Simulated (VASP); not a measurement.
Method: HSE06 screened hybrid, VASP's PBE PAW potentials (set 64) (plane waves; VASP).

Input for VASP

File KPOINTS:
```
Automatic
0
G
  1 1 1
0 0 0
```

INCAR:
```
SYSTEM = B31CN31
PREC = Normal
ENCUT = 400
EDIFF = 1E-5
NELM = 50
ALGO = Normal
LREAL = Auto
LASPH = .TRUE.
ISMEAR = 0
SIGMA = 0.05
GGA = PE
LWAVE = .FALSE.
LCHARG = .FALSE.
NELMIN = 4
ISYM = 0
NELECT = 251.0
ISPIN = 2
NUPDOWN = 3
MAGMOM = 63*0.0476
LORBIT = 10
HFSCREEN = 0.2
AEXX = 0.25
LHFCALC = .TRUE.
PRECFOCK = Fast
ISIF = 0
```

### POSCAR
```
B31CN31
7.2488850
  0.9999999760   0.0000000000   0.0000000000
  0.0000000000   0.9999999760   0.0000000000
  0.0000000000   0.0000000000   0.9999999760
B N C
31 31 1
direct
  0.4990598421   0.9987800012   0.9979509428
  0.7510476052   0.2496644737   0.9982864206
  0.7508778688   0.0005334592   0.2485966404
  0.9999832582   0.0006999161   0.0000094697
  0.2495421334   0.2491573107   0.9984184374
  0.4998635960   0.5008231712   0.9987126205
  0.7514768972   0.7510269231   0.9985024655
  0.2502002409   0.9999562884   0.2478882578
  0.4924202098   0.2404993534   0.2329404621
  0.7596382137   0.5077438776   0.2333872219
  0.5002315913   0.0022615035   0.4993547009
  0.7836948530   0.2169478178   0.5313473681
  0.7521097701   0.0000012700   0.7494275895
  0.0018496690   0.5016198801   0.9980146284
  0.2498011012   0.7508861395   0.0006367462
  0.0000670838   0.2498399683   0.2486239507
  0.2501008947   0.4983023537   0.2509404722
  0.5023910719   0.7505393872   0.2509190572
  0.0005047486   0.0001833504   0.5008422257
  0.2514979306   0.2522684049   0.4971927779
  0.7484434759   0.7491901849   0.4972210938
  0.2507578162   0.0023198937   0.7491057419
  0.5015466291   0.2513151272   0.7490893954
  0.7493563771   0.4991540192   0.7491012641
  0.0005796294   0.7503699198   0.2479012346
  0.9983795116   0.5005175127   0.4993443915
  0.2472115614   0.7534893422   0.5035379709
  0.0006483764   0.2485401934   0.7493599740
  0.2464940331   0.5048210338   0.7528749315
  0.4958793044   0.7541670783   0.7528952262
  0.9983772209   0.7499940140   0.7491610729
  0.6256468053   0.1252080788   0.1229246671
  0.8754566806   0.3750281420   0.1229537443
  0.8769290850   0.1237334026   0.3719664306
  0.1257731530   0.1253921108   0.1244096122
  0.3766521655   0.3765584490   0.1249381478
  0.6241097190   0.6240050805   0.1249306015
  0.8752795486   0.8748494650   0.1243937497
  0.3794982862   0.1299269162   0.3737267848
  0.8707088953   0.6211833967   0.3737679223
  0.6233018060   0.1252183620   0.6252859618
  0.8754253448   0.3774136795   0.6252316830
  0.8758882350   0.1247991045   0.8752959235
  0.1262599994   0.6251718557   0.1259153142
  0.3754957058   0.8744000100   0.1258978829
  0.1248833453   0.3755159383   0.3743791204
  0.3773287189   0.6233914370   0.3815479404
  0.6251986024   0.8757868109   0.3743685895
  0.1281765525   0.1270175956   0.6237666020
  0.3766662671   0.3834786889   0.6229635397
  0.6172192482   0.6240460769   0.6230240958
  0.8736895013   0.8725491956   0.6238192109
  0.3754741816   0.1268566431   0.8736023849
  0.6251035116   0.3755898202   0.8738109874
  0.8738503627   0.6251983315   0.8736207020
  0.1261832741   0.8744470141   0.3747029011
  0.1234810019   0.6261549336   0.6247256235
  0.3745604324   0.8771997263   0.6247034846
  0.1262267827   0.3759814147   0.8747946969
  0.3739535396   0.6266981046   0.8755441201
  0.6247105722   0.8744158890   0.8748346801
  0.1249333442   0.8758048987   0.8745260783
  0.4817518166   0.5189842587   0.5183300644
```

POTCAR, in this order: B N C (PBE.64 set). Program: vasp_gam. Read from the step before: WAVECAR.

The resulting files:

### OUTCAR
```
 ion  position               nearest neighbor table
   1  0.499  0.999  0.998-  61 1.56  45 1.57  53 1.57  32 1.58
   2  0.751  0.250  0.998-  43 1.56  33 1.57  32 1.57  54 1.58
   3  0.751  0.001  0.249-  34 1.56  38 1.57  32 1.57  48 1.57
   4  1.000  0.001  0.000-  43 1.56  35 1.57  38 1.57  62 1.57
   5  0.250  0.249  0.998-  53 1.56  35 1.56  59 1.56  36 1.59
   6  0.500  0.501  0.999-  37 1.56  36 1.56  60 1.57  54 1.57
   7  0.751  0.751  0.999-  55 1.56  38 1.56  61 1.56  37 1.59
   8  0.250  1.000  0.248-  45 1.56  35 1.56  56 1.58  39 1.61
   9  0.492  0.240  0.233-  32 1.51  36 1.51  39 1.53
  10  0.760  0.508  0.233-  33 1.51  37 1.51  40 1.54
  11  0.500  0.002  0.499-  41 1.56  39 1.57  58 1.57  48 1.58
  12  0.784  0.217  0.531-  34 1.50  41 1.50  42 1.50
  13  0.752  0.000  0.749-  43 1.57  52 1.57  41 1.58  61 1.58
  14  0.002  0.502  0.998-  59 1.56  44 1.57  55 1.57  33 1.58
  15  0.250  0.751  0.001-  60 1.56  45 1.57  44 1.57  62 1.57
  16  0.000  0.250  0.249-  34 1.56  35 1.57  33 1.57  46 1.57
  17  0.250  0.498  0.251-  46 1.55  36 1.57  44 1.57  47 1.60
  18  0.502  0.751  0.251-  48 1.55  37 1.57  45 1.57  47 1.60
  19  0.001  0.000  0.501-  34 1.57  52 1.58  49 1.58  56 1.58
  20  0.251  0.252  0.497-  46 1.56  39 1.56  49 1.57  50 1.60
  21  0.748  0.749  0.497-  48 1.56  40 1.56  52 1.57  51 1.60
  22  0.251  0.002  0.749-  49 1.56  58 1.56  53 1.56  62 1.58
  23  0.502  0.251  0.749-  41 1.56  54 1.56  53 1.57  50 1.60
  24  0.749  0.499  0.749-  42 1.56  54 1.56  55 1.57  51 1.60
...
```

OSZICAR:
```
       N       E                     dE             d eps       ncg     rms          rms(c)
DAV:   1    -0.638749734476E+03   -0.63875E+03   -0.77243E+00   632   0.840E+00    0.270E+00
DAV:   2    -0.638792048843E+03   -0.42314E-01   -0.14876E-01   720   0.979E-01    0.173E+00
DAV:   3    -0.638774016674E+03    0.18032E-01   -0.16491E-02   744   0.374E-01    0.978E-01
DAV:   4    -0.638769187371E+03    0.48293E-02   -0.86510E-03   736   0.247E-01    0.547E-01
DAV:   5    -0.638767999605E+03    0.11878E-02   -0.15357E-03   706   0.108E-01    0.309E-01
DAV:   6    -0.638767593294E+03    0.40631E-03   -0.29797E-04   708   0.509E-02    0.170E-01
DAV:   7    -0.638767474038E+03    0.11926E-03   -0.95748E-05   698   0.294E-02    0.917E-02
DAV:   8    -0.638767439331E+03    0.34707E-04   -0.21550E-05   466   0.152E-02    0.513E-02
DAV:   9    -0.638767428811E+03    0.10520E-04   -0.86849E-06   436   0.989E-03    0.280E-02
DAV:  10    -0.638767426000E+03    0.28107E-05   -0.23156E-06   416   0.491E-03
   1 F= -.63876743E+03 E0= -.63876743E+03  d E =-.851709E-11  mag=     3.0000
```

OUTCAR:
```
------------------------ aborting loop because EDIFF is reached ----------------------------------------
  volume of cell :      380.90
      direct lattice vectors                 reciprocal lattice vectors
     7.248884826  0.000000000  0.000000000     0.137952254  0.000000000  0.000000000
     0.000000000  7.248884826  0.000000000     0.000000000  0.137952254  0.000000000
     0.000000000  0.000000000  7.248884826     0.000000000  0.000000000  0.137952254
 POSITION                                       TOTAL-FORCE (eV/Angst)
 -----------------------------------------------------------------------------------
      3.61763      7.24004      7.23403         0.077532     -0.008934     -0.019159
      5.44426      1.80979      7.23646        -0.010737      0.014616     -0.019547
      5.44303      0.00387      1.80205         0.010059      0.019919      0.046866
      7.24876      0.00507      0.00007         0.023571     -0.021046     -0.025204
      1.80890      1.80611      7.23742        -0.031931      0.065903     -0.025795
      3.62345      3.63041      7.23955         0.026995     -0.026317     -0.011544
      5.44737      5.44411      7.23803        -0.062788      0.035823     -0.027429
      1.81367      7.24857      1.79691        -0.032497     -0.010422      0.047808
      3.56950      1.74335      1.68856        -0.005880      0.008636     -0.105895
      5.50653      3.68058      1.69180         0.012198      0.024558     -0.122856
      3.62612      0.01639      3.61976         0.057569      0.012125      0.011987
      5.68091      1.57263      3.85168         0.059424     -0.053078      0.074407
      5.45196      0.00001      5.43251        -0.075260      0.044370     -0.051062
      0.01341      3.63618      7.23449         0.007488     -0.081402     -0.021587
      1.81078      5.44309      0.00462        -0.026447      0.022322     -0.033484
      0.00049      1.81106      1.80225        -0.016600     -0.007549      0.042409
      1.81295      3.61214      1.81904        -0.032794     -0.039098      0.012591
      3.64178      5.44057      1.81888         0.040511      0.029945      0.013001
      0.00366      0.00133      3.63055        -0.050160      0.049294     -0.076196
      1.82308      1.82866      3.60409        -0.046295      0.012086     -0.019722
      5.42538      5.43079      3.60430        -0.010220      0.040678     -0.021867
      1.81771      0.01682      5.43018        -0.027300     -0.023523      0.002052
      3.63565      1.82175      5.43006         0.072801     -0.003343     -0.009393
      5.43200      3.61831      5.43015         0.010648     -0.074916     -0.006651
      0.00420      5.43935      1.79701         0.017702      0.030947      0.048958
      7.23714      3.62819      3.61969        -0.010939     -0.059934      0.012979
      1.79201      5.46196      3.65009        -0.011684      0.006918     -0.067800
      0.00470      1.80164      5.43202        -0.042855      0.080718     -0.047601
      1.78681      3.65939      5.45750        -0.003411     -0.076076     -0.018431
      3.59457      5.46687      5.45765         0.075371      0.002802     -0.018477
      7.23712      5.43662      5.43058         0.025916      0.019188     -0.002254
      4.53524      0.90762      0.89107        -0.033474     -0.029087     -0.028162
      6.34608      2.71854      0.89128         0.028329      0.032424     -0.036277
      6.35676      0.89693      2.69634         0.088088     -0.092190     -0.026599
      0.91172      0.90895      0.90183         0.021100     -0.003873     -0.006791
      2.73031      2.72963      0.90566        -0.051711     -0.072297     -0.031499
      4.52410      4.52334      0.90561         0.067093      0.058062     -0.036428
      6.34480      6.34168      0.90172        -0.001705     -0.016223     -0.005282
      2.75094      0.94183      2.70910        -0.040268     -0.028345     -0.041956
      6.31167      4.50289      2.70940         0.032584      0.044708     -0.043829
      4.51824      0.90769      4.53263        -0.014020     -0.104871      0.105644
      6.34586      2.73583      4.53223         0.099879      0.007892      0.108829
      6.34921      0.90465      6.34492        -0.007808     -0.000451      0.036944
      0.91524      4.53180      0.91275         0.008968      0.012035     -0.005687
      2.72193      6.33842      0.91262        -0.012422     -0.007361     -0.003950
      0.90526      2.72207      2.71383         0.022338      0.004896     -0.010838
      2.73521      4.51889      2.76580        -0.016556      0.010836      0.095100
      4.53199      6.34848      2.71375        -0.011235     -0.024102     -0.009831
      0.92914      0.92074      4.52161         0.031111     -0.002289      0.019033
      2.73041      2.77979      4.51579        -0.019772      0.084702      0.022866
      4.47415      4.52364      4.51623        -0.082909      0.020290      0.014182
      6.33327      6.32501      4.52199        -0.003785     -0.035000      0.016004
      2.72177      0.91957      6.33264        -0.020005     -0.012813      0.017785
      4.53130      2.72261      6.33416        -0.008078      0.002149      0.009203
      6.33444      4.53199      6.33278         0.004503      0.023447      0.019177
      0.91469      6.33877      2.71618         0.020751     -0.017553      0.000563
      0.89510      4.53892      4.52856         0.015118      0.021023      0.020206
      2.71515      6.35872      4.52840        -0.021305     -0.013862      0.022997
      0.91500      2.72545      6.34129         0.021177      0.001068      0.033945
      2.71075      4.54286      6.34672        -0.007351      0.010688      0.013654
      4.52845      6.33854      6.34158        -0.007812     -0.017917      0.030528
      0.90563      6.34861      6.33934        -0.000891     -0.007469      0.013479
      3.49216      3.76206      3.75731        -0.119918      0.116272      0.125883
 -----------------------------------------------------------------------------------
    total drift:                               -0.038225     -0.094620      0.140465
  FREE ENERGIE OF THE ION-ELECTRON SYSTEM (eV)
  ---------------------------------------------------
  free  energy   TOTEN  =      -638.7674260003 eV

  energy  without entropy=     -638.7674260003  energy(sigma->0) =     -638.76742600

  exchange ACFDT corr.  =         0.00000000  see jH, gK, PRB 81, 115126

 total charge

# of ion       s       p       d       tot
------------------------------------------
    1        0.671   1.326   0.000   1.996
    2        0.672   1.336   0.000   2.008
    3        0.670   1.332   0.000   2.002
    4        0.672   1.340   0.000   2.012
    5        0.672   1.333   0.000   2.005
    6        0.673   1.337   0.000   2.010
    7        0.672   1.333   0.000   2.005
    8        0.669   1.316   0.000   1.985
    9        0.699   1.280   0.000   1.978
   10        0.697   1.279   0.000   1.976
   11        0.670   1.334   0.000   2.004
   12        0.696   1.399   0.000   2.095
   13        0.667   1.316   0.000   1.984
   14        0.671   1.326   0.000   1.996
   15        0.673   1.340   0.000   2.013
   16        0.670   1.332   0.000   2.002
   17        0.669   1.320   0.000   1.989
   18        0.669   1.320   0.000   1.989
   19        0.664   1.310   0.000   1.974
   20        0.668   1.322   0.000   1.990
   21        0.668   1.322   0.000   1.990
   22        0.672   1.342   0.000   2.014
   23        0.668   1.325   0.000   1.993
   24        0.668   1.325   0.000   1.993
   25        0.669   1.316   0.000   1.985
...
```
(Selected blocks of OUTCAR.)

**OUTCAR**
```
 val. band max:       10.7398362958   @ k =   0.0000   0.0000   0.0000

 cond. band min:       8.9526512826   @ k =   0.0000   0.0000   0.0000


 Fermi energy:        11.0550691979

 spin component 1

 k-point     1 :       0.0000    0.0000    0.0000
  band No.  band energies     occupation
      1     -15.9913      1.00000
      2     -14.6781      1.00000
      3     -13.7664      1.00000
      4     -13.7434      1.00000
      5     -13.6865      1.00000
      6     -13.6781      1.00000
      7     -13.3569      1.00000
      8     -12.5621      1.00000
      9     -12.2162      1.00000
     10     -12.2015      1.00000
     11     -11.9839      1.00000
     12     -11.9741      1.00000
     13     -11.9225      1.00000
     14     -11.8942      1.00000
     15     -11.8628      1.00000
     16     -11.8398      1.00000
     17     -11.8141      1.00000
     18     -11.8081      1.00000
     19     -11.3807      1.00000
     20     -11.3632      1.00000
     21     -11.3504      1.00000
     22     -11.3027      1.00000
     23     -10.5921      1.00000
     24     -10.0796      1.00000
     25     -10.0613      1.00000
     26      -9.6583      1.00000
     27      -9.6535      1.00000
     28      -9.5674      1.00000
     29      -9.5534      1.00000
     30      -9.5159      1.00000
     31      -9.5149      1.00000
     32      -6.0505      1.00000
     33      -5.3712      1.00000
     34      -5.1775      1.00000
     35      -5.1745      1.00000
     36      -4.4032      1.00000
     37      -3.4664      1.00000
     38      -3.4349      1.00000
     39      -3.2042      1.00000
     40      -2.8589      1.00000
     41      -2.6024      1.00000
     42      -2.5274      1.00000
     43      -2.2667      1.00000
     44      -2.2481      1.00000
     45      -2.1618      1.00000
     46      -2.1074      1.00000
     47      -2.0863      1.00000
     48      -2.0792      1.00000
     49      -1.9539      1.00000
...
```

The cell is charged, with a uniform compensating background. The supercell is sampled at Γ alone, which is coarse: total energies, pressure and levels can be off, energies of defects by several tenths of an eV.

The cell is a supercell with a defect, built from BN (zinc blende): C_B-vac_N, charge +1. The cell's shape comes from a PBE relaxation.
